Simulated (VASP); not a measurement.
Output of a VASP run:

### OSZICAR
```
       N       E                     dE             d eps       ncg     rms          rms(c)
DAV:   1     0.125080307557E+03    0.12508E+03   -0.90064E+03   520   0.127E+03
DAV:   2     0.442730180569E+01   -0.12065E+03   -0.11315E+03   580   0.290E+02
DAV:   3    -0.635231611164E+00   -0.50625E+01   -0.50395E+01   630   0.625E+01
DAV:   4    -0.674473723228E+00   -0.39242E-01   -0.39236E-01   570   0.569E+00
DAV:   5    -0.675076595372E+00   -0.60287E-03   -0.60287E-03   630   0.696E-01    0.107E+01
DAV:   6    -0.211298852755E+00    0.46378E+00   -0.99114E-01   770   0.153E+01    0.803E+00
DAV:   7    -0.206633781429E+00    0.46651E-02   -0.19853E-01   535   0.370E+00    0.378E+00
DAV:   8    -0.204728178625E+00    0.19056E-02   -0.22216E-02   555   0.225E+00    0.334E-01
DAV:   9    -0.204249677188E+00    0.47850E-03   -0.30603E-03   595   0.959E-01    0.133E-01
DAV:  10    -0.204272884515E+00   -0.23207E-04   -0.23589E-04   560   0.168E-01    0.517E-02
DAV:  11    -0.204276535826E+00   -0.36513E-05   -0.27146E-05   600   0.617E-02    0.437E-02
DAV:  12    -0.204280928891E+00   -0.43931E-05   -0.85467E-06   535   0.245E-02    0.726E-03
DAV:  13    -0.204281182274E+00   -0.25338E-06   -0.77088E-07   360   0.935E-03
   1 F= -.20428118E+00 E0= -.20416875E+00  d E =-.204281E+00
       N       E                     dE             d eps       ncg     rms          rms(c)
DAV:   1    -0.176301704081E+01   -0.15587E+01   -0.33235E+01   530   0.766E+01    0.128E+01
DAV:   2    -0.442794681130E+00    0.13202E+01   -0.29995E+00   545   0.255E+01    0.476E+00
DAV:   3    -0.276765166954E+00    0.16603E+00   -0.36330E-01   555   0.694E+00    0.455E+00
DAV:   4    -0.247978744639E+00    0.28786E-01   -0.38289E-02   530   0.178E+00    0.122E+00
DAV:   5    -0.245553845203E+00    0.24249E-02   -0.50490E-03   600   0.970E-01    0.143E-01
DAV:   6    -0.245663117530E+00   -0.10927E-03   -0.91109E-04   525   0.323E-01    0.142E-01
DAV:   7    -0.245680167927E+00   -0.17050E-04   -0.20268E-05   600   0.450E-02    0.367E-02
DAV:   8    -0.245678311579E+00    0.18563E-05   -0.16509E-05   545   0.597E-02    0.450E-03
DAV:   9    -0.245678652860E+00   -0.34128E-06   -0.50859E-07   265   0.637E-03
   2 F= -.24567865E+00 E0= -.24556621E+00  d E =-.413975E-01
       N       E                     dE             d eps       ncg     rms          rms(c)
DAV:   1    -0.390110633335E+00   -0.14443E+00   -0.28240E+00   530   0.214E+01    0.269E+00
DAV:   2    -0.265721910564E+00    0.12439E+00   -0.30602E-01   550   0.872E+00    0.945E-01
DAV:   3    -0.253743167269E+00    0.11979E-01   -0.42576E-02   545   0.221E+00    0.908E-01
DAV:   4    -0.252949512844E+00    0.79365E-03   -0.24720E-03   545   0.617E-01    0.116E-01
DAV:   5    -0.252807115011E+00    0.14240E-03   -0.76300E-04   625   0.437E-01    0.866E-02
DAV:   6    -0.252813022876E+00   -0.59079E-05   -0.80866E-05   555   0.116E-01    0.264E-02
DAV:   7    -0.252813660488E+00   -0.63761E-06   -0.80193E-07   395   0.128E-02
   3 F= -.25281366E+00 E0= -.25270122E+00  d E =-.485325E-01
```

OUTCAR:
```
------------------------ aborting loop because EDIFF is reached ----------------------------------------
  FORCE on cell =-STRESS in cart. coord.  units (eV):
  Direction    XX          YY          ZZ          XY          YZ          ZX
  --------------------------------------------------------------------------------------
  Total        0.0132723      0.0132723      0.0132723      0.0000000     -0.0000000      0.0000000
  in kB        0.3956459      0.3956459      0.3956459      0.0000000     -0.0000000      0.0000000
  external PRESSURE =       0.3956459 kB  Pullay stress =       0.0000000 kB
  volume of cell :       53.75
      direct lattice vectors                 reciprocal lattice vectors
    -0.000000000  2.995297751  2.995297751    -0.166928313  0.166928313  0.166928313
     2.995297751  0.000000000  2.995297751     0.166928313 -0.166928313  0.166928313
     2.995297751  2.995297751 -0.000000000     0.166928313  0.166928313 -0.166928313
  FREE ENERGIE OF THE ION-ELECTRON SYSTEM (eV)
  ---------------------------------------------------
  free  energy   TOTEN  =        -0.2528136605 eV

  energy  without entropy=       -0.2525887866  energy(sigma->0) =       -0.25270122

 reached required accuracy - stopping structural energy minimisation
```
(Selected blocks of OUTCAR.)

**POSCAR**
```
HgS
1
    0.0000000000     2.9250000000     2.9250000000
    2.9250000000     0.0000000000     2.9250000000
    2.9250000000     2.9250000000     0.0000000000
Hg S
1 1
Direct
  0.0000000000   0.0000000000   0.0000000000
  0.2500000000   0.2500000000   0.2500000000
```

Reconstruct the remaining input files.

One answer among several that fit: the input of the run itself, optB88-vdW, plane waves, VASP's PBE PAW potentials (set 64).

### KPOINTS
```
Regular mesh
0
gamma
  7 7 7
```

INCAR:
```
AGGAC=0.0
ALGO=Normal
EDIFF=1E-6
EDIFFG=-0.01
ENCUT=520
GGA=BO
IBRION=2
ISIF=3
ISMEAR=0
LASPH=.TRUE.
LCHARG=.FALSE.
LMAXMIX=6
LREAL=.FALSE.
LUSE_VDW=.TRUE.
LWAVE=.FALSE.
NELM=100
NSW=60
PARAM1=0.1833333333
PARAM2=0.22
PREC=Accurate
SIGMA=0.05
SYSTEM=HgS
```

POTCAR, in this order: Hg S (PBE.64 set). Program: vasp_std.

Energy and stress use the plane-wave basis of the starting cell.

The compound is HgS in the zinc blende structure, metacinnabar; cinnabar is the stable form. This run relaxes it. Symmetry was kept, so distortions that lower it aren't found.
